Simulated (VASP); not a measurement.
OSZICAR of a VASP run on Pb:

**OSZICAR**
```
       N       E                     dE             d eps       ncg     rms           ort
SDA:   1     0.433747990760E+02    0.43375E+02    0.00000E+00    12   0.895E-01   0.000E+00
CGA:   2     0.433588308639E+02   -0.15968E-01   -0.15963E-01    12   0.476E-01  -0.295E-03
CGA:   3     0.433491222855E+02   -0.97086E-02   -0.97103E-02    12   0.150E-01  -0.402E-03
SDA:   4     0.433437610428E+02   -0.53612E-02   -0.60058E-02    12   0.106E-01  -0.536E-02
SDA:   5     0.433162565638E+02   -0.27504E-01   -0.27521E-01    12   0.107E+00  -0.211E-01
SDA:   6     0.432897967046E+02   -0.26460E-01   -0.34415E-01    12   0.104E+00  -0.849E-01
CGA:   7     0.432741409687E+02   -0.15656E-01   -0.15588E-01    12   0.708E-02   0.321E-03
CGA:   8     0.432727028322E+02   -0.14381E-02   -0.14345E-02    12   0.172E-02  -0.634E-04
CGA:   9     0.432719737788E+02   -0.72905E-03   -0.72198E-03    12   0.361E-03   0.427E-04
CGA:  10     0.432718606589E+02   -0.11312E-03   -0.11272E-03    12   0.803E-04   0.130E-04
CGA:  11     0.432718214365E+02   -0.39222E-04   -0.37705E-04    12   0.206E-04   0.860E-05
CGA:  12     0.432718131522E+02   -0.82843E-05   -0.81728E-05    12   0.573E-05   0.177E-05
SDA:  13     0.432718105130E+02   -0.26392E-05   -0.24808E-05    12   0.212E-05   0.162E-05
SDA:  14     0.432718097142E+02   -0.79884E-06   -0.76694E-06    12   0.946E-06   0.618E-06
   1 F= 0.43271810E+02 E0= 0.43271810E+02  d E =-.225144E-12  mag=     2.0000
```

Question: Which electronic solver shows in the log?

Answer: It is all-band conjugate gradients (CGA; ALGO = All or Conjugate), with steepest-descent steps (SDA) at the start and again at steps 4–6 and 13–14. The INCAR had ALGO = All.

Question: How was spin treated?

Answer: Collinear spin (ISPIN = 2): the summary line carries one mag value, 2.00 μB in the cell.

Question: Can the final energy be trusted as converged?

Answer: Self-consistency was reached. It stopped with EDIFF = 1E-6, NELM = 200 (revTPSS meta-GGA, plane waves, VASP's PBE PAW potentials (set 64)). The atom may not be in its lowest state.

The cell is a free atom in a box. The total moment is held at 2 μB (NUPDOWN), which is that of the Hund's-rule triplet of 6p². Spin–orbit coupling, strong in Pb, is left out.
